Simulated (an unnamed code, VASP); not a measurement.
# CF in two plane-wave programs

Wanted: the spread between two codes on one cell, functional and k mesh. The cell is taken from a series of runs on this material, whose earlier steps may have relaxed, scaled, displaced or heated it; both programs get it as it stands.

Program: the unnamed code. Level of theory: plane waves, with VASP 6.6.1 beside it; PBE0. Results are calculated unless marked as measured.

### 1. The structure

The cell holds 4 atoms: 2 C and 2 F. Cell: a = 2.606 Å, b = 2.606 Å, c = 29.700 Å, α = 90.0°, β = 90.0°, γ = 120.0°. Vacuum lies along c.

### 2. The unnamed code: single point, PBE0

The unnamed code runs on its PAW soft_1 files.

A single point takes one fixed geometry, so differences don't come from the geometry; what else differs is listed under the comparison.

The input, input.yaml:

```yaml
crystal:
  lattice:
    - [2.6060243883, 0.0, 0.0]
    - [-1.3030121942, 2.2568833232, 0.0]
    - [0.0, 0.0, 29.7]
  atoms:
    - { symbol: C, position: [0.3333333333, 0.6666666667, 0.5082879052] }
    - { symbol: C, position: [0.6666666667, 0.3333333333, 0.4917120948] }
    - { symbol: F, position: [0.3333333333, 0.6666666667, 0.554508007] }
    - { symbol: F, position: [0.6666666667, 0.3333333333, 0.445491993] }
  periodic: [true, true, false]
kpoints:
  mp_grid: { grid: [9, 9, 1] }
  band_path:
    path: [[0.0, 0.0, 0.0], [0.5, 0.0, 0.0], [0.3333333333, 0.3333333333, 0.0]]
    npoints: 1
hamiltonian:
  xc: pbe0
  pseudopotentials: { kind: paw, paw: { folder: soft_1 } }
scf:
  occupations: { method: fixed }
  n_extra_bands: 5
output:
  eigenvalues: true
```

Command:

```sh
> dft run input.yaml --threads 3 --pin off --max-ram 92160MiB --backend cuda --events-out ev --progress --plain --runs-dir out --devices 1 --max-vram 13GiB
```

Numbers of over 12 decimals in the logs are rounded to 6 here.

What it wrote:

```text
scf.n_extra_bands = 5 over 11 filled bands (N_el = 22.0): the run solves 16 bands
GPUs: using 1 of 1 available (devices: 1).
Engine: dft, x86_64-unknown-linux-gnu
Pseudopotentials: kind: paw
Pseudopotential: C, paw, valence charge 4, recommended cutoff 420 eV (normal), soft_1/C.paw
Pseudopotential: F, paw, valence charge 7, recommended cutoff 420 eV (normal), soft_1/F.paw
Functional definition: PBE0
  parameter a = 0.25
  parameter kappa = 0.804
  parameter beta = 0.066725
  exchange = (1 - a)*pbe_x(kappa = kappa, mu = beta*pi^2/3) + a*exact_x
  correlation = pbe_c(beta = beta)
davidson cushion auto → on  (no smearing: the cushion is to keep the highest requested band from converging to the state above it; pin scf.eigensolver.cushion to override)
device memory: the entry about to start is reckoned to put 0.8 GiB on a device that reports 37.3 GiB free (of which the cap on the GPU budget leaves the run 13.0 GiB)
GPU FFT provider: cuFFT
GPU libraries: cuBLAS 13.8.2, cuFFT 12.4.0, cuSOLVER 12.3.4
Crystal: 4 atoms, lattice volume = 174.680 Å³
Basis set: ecut = 420 eV, 3513 PW (Γ)
Bands: 16, of which v1, the nominal top of the filled ones, is band 11 counted from 1 (10 counted from 0)
Symmetry: 12 space group operations
Space group: P-3m1 (ITA 164), of the structure as read, at distance tolerance 5.6e-5 Å
k-points: 12 of 81
Non-local potential: C, projectors of the file, l = 0: 2, l = 1: 2, l = 2: 1
Non-local potential: F, projectors of the file, l = 0: 2, l = 1: 2, l = 2: 1
PAW form: soft (Blöchl's): semilocal exchange-correlation on the pseudo side does not see the compensation charge
PAW frozen core: C, regenerated for the run's functional, and the local potential with it (the file was generated under x = pbe(κ = 0.804, μ = 0.219515), c = pbe(β = 0.066725))
PAW frozen core: F, regenerated for the run's functional, and the local potential with it (the file was generated under x = pbe(κ = 0.804, μ = 0.219515), c = pbe(β = 0.066725))
PAW one-centre angular grid: C, 110 points (default); XC on 64 Gauss nodes
PAW one-centre angular grid: F, 110 points (default); XC on 64 Gauss nodes
Initial density: superposition of atomic densities (neutral atoms: chi_scale 0, normalization atom)
Initial wavefunctions: pseudopotential atomic-orbital guess
GPU buffer pool allocated for 64800 grid points (all kernels)
GPU transforms: local potential and band sums: pruned to the plane-wave sphere, on 18×18×200
Functional: x = pbe(κ = 0.804, μ = 0.219515), c = pbe(β = 0.066725), warm-up for x = 0.75 pbe(κ = 0.804, μ = 0.219515) + 0.25 exact, c = pbe(β = 0.066725)
iter 1 solved again at ethr=1.16e-2 eV; its pass at ethr=1.00e-1 eV (dr2=2.56e0 eV) is discarded
SCF iter   1: F=—  HF=-2117.070393 eV  |F-HF|=—  |Δ(HF+E_count)|=         —  Δρ=5.67e-2  dr2=2.57e0  ethr=1.16e-2  ⟨swp⟩=5.9  Hψ=1199  notcnv=0
preconditioner: auto → none  [insulator: Δε(μ)=3.711 eV  Ē_g=19.279 eV  n_scr=18 (ndim 8)  ℏωp=13.2 eV  f_vac=0.794]
SCF iter   2: F=—  HF=-2116.434737 eV  |F-HF|=—  |Δ(HF+E_count)|=   6.36e-1  Δρ=2.76e-2  dr2=5.47e-1  ethr=1.16e-2  ⟨swp⟩=3.0  Hψ=479  notcnv=0
SCF iter   3: F=—  HF=-2116.356022 eV  |F-HF|=—  |Δ(HF+E_count)|=   7.87e-2  Δρ=1.20e-2  dr2=1.72e-1  ethr=2.49e-3  ⟨swp⟩=4.4  Hψ=578  notcnv=0  defer=9
iter 4 solved again at ethr=1.13e-5 eV; its pass at ethr=7.81e-4 eV (dr2=2.49e-3 eV) is discarded
SCF iter   4: F=—  HF=-2116.322437 eV  |F-HF|=—  |Δ(HF+E_count)|=   3.36e-2  Δρ=2.28e-3  dr2=2.89e-3  ethr=1.13e-5  ⟨swp⟩=5.8  Hψ=1211  notcnv=0  defer=5
SCF iter   5: F=-2116.322615 eV  HF=-2116.322638 eV  |F-HF|=2.28e-5  |Δ(HF+E_count)|=   2.01e-4  Δρ=3.04e-4  dr2=8.37e-5  ethr=1.13e-5  ⟨swp⟩=3.1  Hψ=479  notcnv=0
SCF 1 stopped early in 5 iterations: F = -2116.322615 eV  dr2 = 8.37e-5
  greatest PAW one-centre occupation: 0.933 electrons in one spin orbital (limit 2), on the F atom at site 3 (counted from 0), in its partial waves of l = 0
device memory: the entry about to start is reckoned to put 1.4 GiB on a device that reports 37.3 GiB free (of which the cap on the GPU budget leaves the run 13.0 GiB)
GPU FFT provider: cuFFT
GPU libraries: cuBLAS 13.8.2, cuFFT 12.4.0, cuSOLVER 12.3.4
Initial density: handed on by an earlier stage of this run
Initial wavefunctions: those handed on with the density
GPU buffer pool allocated for 64800 grid points (all kernels)
GPU transforms: local potential and band sums: pruned to the plane-wave sphere, on 18×18×200
Functional: x = 0.75 pbe(κ = 0.804, μ = 0.219515) + 0.25 exact, c = pbe(β = 0.066725)
Exchange kernel: α = 0.2500, full range, Wigner–Seitz truncation, v(0) = 19938.7959 eV·Å³, q-mesh 9×9×1, nearest image of the exchange supercell L = 23.45 Å, pair-density grid 15×15×144, without the augmentation charges, whose exchange is taken in its separable form by FFT convolution over the k-point mesh (sized by the pseudopotential files, 16×16×200 at the most), smooth part of the exact exchange by density-matrix convolution in up to 3.94 GiB of GPU memory as planned if the GPU has room (build and FFT work areas not counted)
Frozen-core exchange: fock
SCF iter   1: F=—  HF=-2116.288612 eV  |F-HF|=—  |Δ(HF+E_count)|=         —  Δρ=5.05e-3  dr2=4.76e-2  ethr=3.80e-6  ⟨swp⟩=16.5  Hψ=1287  notcnv=2
preconditioner: auto → none  [insulator: Δε(μ)=5.588 eV  Ē_g=22.337 eV  n_scr=18 (ndim 8)  ℏωp=13.2 eV  f_vac=0.800]
SCF iter   2: F=—  HF=-2116.273205 eV  |F-HF|=—  |Δ(HF+E_count)|=   1.54e-2  Δρ=1.33e-3  dr2=2.12e-3  ethr=3.80e-6  ⟨swp⟩=5.6  Hψ=826  notcnv=0  defer=2
SCF iter   3: F=—  HF=-2116.280848 eV  |F-HF|=—  |Δ(HF+E_count)|=   7.64e-3  Δρ=3.72e-4  dr2=1.79e-4  ethr=3.80e-6  ⟨swp⟩=5.2  Hψ=715  notcnv=0  defer=3
SCF iter   4: F=—  HF=-2116.280787 eV  |F-HF|=—  |Δ(HF+E_count)|=   6.10e-5  Δρ=8.27e-5  dr2=1.62e-5  ethr=7.21e-7  ⟨swp⟩=3.9  Hψ=569  notcnv=0
SCF iter   5: F=-2116.280895 eV  HF=-2116.280902 eV  |F-HF|=6.72e-6  |Δ(HF+E_count)|=   1.15e-4  Δρ=8.69e-5  dr2=8.26e-6  ethr=2.54e-8  ⟨swp⟩=6.1  Hψ=823  notcnv=0  defer=8
SCF 2 stopped early in 5 iterations: F = -2116.280895 eV  dr2 = 8.26e-6
  greatest PAW one-centre occupation: 0.936 electrons in one spin orbital (limit 2), on the F atom at site 3 (counted from 0), in its partial waves of l = 0
hybrid outer 1: dexx = +9.206e-3 eV, tail = 4.19e-5 eV
GPU FFT provider: cuFFT
GPU libraries: cuBLAS 13.8.2, cuFFT 12.4.0, cuSOLVER 12.3.4
GPU buffer pool allocated for 64800 grid points (all kernels)
GPU transforms: local potential and band sums: pruned to the plane-wave sphere, on 18×18×200
Exchange kernel: α = 0.2500, full range, Wigner–Seitz truncation, v(0) = 19938.7959 eV·Å³, q-mesh 9×9×1, nearest image of the exchange supercell L = 23.45 Å, pair-density grid 15×15×144, without the augmentation charges, whose exchange is taken in its separable form by FFT convolution over the k-point mesh (sized by the pseudopotential files, 16×16×200 at the most), smooth part of the exact exchange by density-matrix convolution in up to 3.94 GiB of GPU memory as planned if the GPU has room (build and FFT work areas not counted)
Frozen-core exchange: fock
SCF iter   1: F=—  HF=-2116.281152 eV  |F-HF|=—  |Δ(HF+E_count)|=         —  Δρ=5.54e-5  dr2=1.58e-6  ethr=9.52e-7  ⟨swp⟩=3.2  Hψ=457  notcnv=0
preconditioner: auto → none  [insulator: Δε(μ)=5.709 eV  Ē_g=22.278 eV  n_scr=18 (ndim 8)  ℏωp=13.2 eV  f_vac=0.800]
SCF iter   2: F=—  HF=-2116.281153 eV  |F-HF|=—  |Δ(HF+E_count)|=   6.78e-7  Δρ=1.51e-5  dr2=2.57e-7  ethr=5.18e-9  ⟨swp⟩=5.3  Hψ=785  notcnv=0  defer=2
SCF iter   3: F=—  HF=-2116.281154 eV  |F-HF|=—  |Δ(HF+E_count)|=   7.79e-7  Δρ=9.10e-6  dr2=2.13e-7  ethr=6.87e-10  ⟨swp⟩=5.6  Hψ=708  notcnv=0  defer=8
iter 4 solved again at ethr=2.04e-11 eV; its pass at ethr=6.87e-10 eV (dr2=4.48e-9 eV) is discarded
SCF iter   4: F=-2116.281154 eV  HF=-2116.281154 eV  |F-HF|=3.84e-9  |Δ(HF+E_count)|=   7.04e-8  Δρ=1.42e-6  dr2=5.22e-9  ethr=2.04e-11  ⟨swp⟩=4.4  Hψ=1055  notcnv=0  defer=1
SCF 3 converged in 4 iterations: F = -2116.281154 eV  dr2 = 5.22e-9
  greatest PAW one-centre occupation: 0.936 electrons in one spin orbital (limit 2), on the F atom at site 2 (counted from 0), in its partial waves of l = 0
hybrid outer 2: dexx = +9.851e-7 eV, tail = 2.58e-8 eV, Δε = 3.77e-3 eV (about 1.10e-4 eV left of the loop's levels)
device memory: the entry about to start is reckoned to put 0.5 GiB on a device that reports 37.3 GiB free (of which the cap on the GPU budget leaves the run 13.0 GiB)
NSCF: frozen V_eff on 3 k-points
hybrid SCF converged: 2 outer / 9 inner (+5 warm-up), last move |dexx| = 9.85e-7 eV, tail = 2.58e-8 eV
Stability not checked: this state was not tested for a lower state beside it, because the functional holds exact exchange (a hybrid, or Hartree-Fock), whose exchange loop this test does not read (fock_operator; see scf.lower_state_search)
Free energy (F): -2116.281154 eV
Frozen-core exchange: fock
Harris-Foulkes:  -2116.281154 eV  (|F-HF|=3.84e-9)
Internal energy: -2116.281154 eV  (E = F + TS)
E sigma→0 (E₀):  -2116.281154 eV
Fermi energy:    -9.310383 eV
--- Per-component energies (eV) ---
  E_band       = -438.076541
  E_kinetic    = 570.788480
  E_local      = -44926.744178  (includes V_loc(G=0)·N_el)
  E_nonlocal   = 216.184429
  E_hartree    = 22114.595491
  E_xc         = -190.578354
  E_vxc        = -240.725073  (∫ρ·V_xc dr)
  E_exx        = -79.824696  (= α·E_x^exact, valence–valence)
  E_paw        = -585.215692  (= ΣΔE_a)
  E_vpaw       = -127.127563  (= ΣTr[D̂ρ^β])
  E_aug_tail   = 0.001456  (compensation charges beyond the density's cutoff)
  E_ewald      = 20764.603542
  E_core_change = -0.091632  (= ΣΔE_core)
  E_smearing   = -0.000000  (= −TS)
  E_closure    = 0.000000  (closes the sum)
  Σ components = -2116.281154   (vs F -2116.281154, Δ=9.09e-13)
--- Band table (eV; the first three rows and the last of 12) ---
  k-point 0: bands = [... 7 lower, -13.1597, -13.1597, -9.3104, -9.3104, -3.6016, -0.0298, 0.0370, 0.6568, ... 1 higher]
  k-point 1: bands = [... 7 lower, -13.3597, -13.2116, -10.2134, -9.6463, -2.9723, 0.3071, 0.3886, 0.7565, ... 1 higher]
  k-point 2: bands = [... 7 lower, -13.8074, -13.3568, -11.8390, -10.2783, -2.0702, 0.8887, 1.3987, 1.6057, ... 1 higher]
  k-point 11: bands = [... 7 lower, -15.1599, -13.6033, -13.6033, -12.8674, 2.6701, 2.6701, 4.4073, 6.2024, ... 1 higher]
  the weakly bound empty levels are not read free of the cell's end (exact_exchange)
```

Wall time 28 s (1 × NVIDIA H100 80GB HBM3 (shared by up to 6 runs) with 3 threads of AMD EPYC 7R13 (Zen 3), shared host); peak memory 1.5 GiB.

(Continued in part 2 of 2.)

[Lines on the potential files, build, host, timing and source positions are cut from VASP's logs without a mark.]

[Logs are printed without paths, hosts, clocks, repeated set-up lines and the standing remarks that a program may print on its own settings, such as how far it seeks lower states.]

[Hosts, paths, dates, database ids (printed as entryN), source tags and the programs' standing remarks are cut or masked in the printed files.]

[VASP runs that did not converge can be left out without a line of their own.]
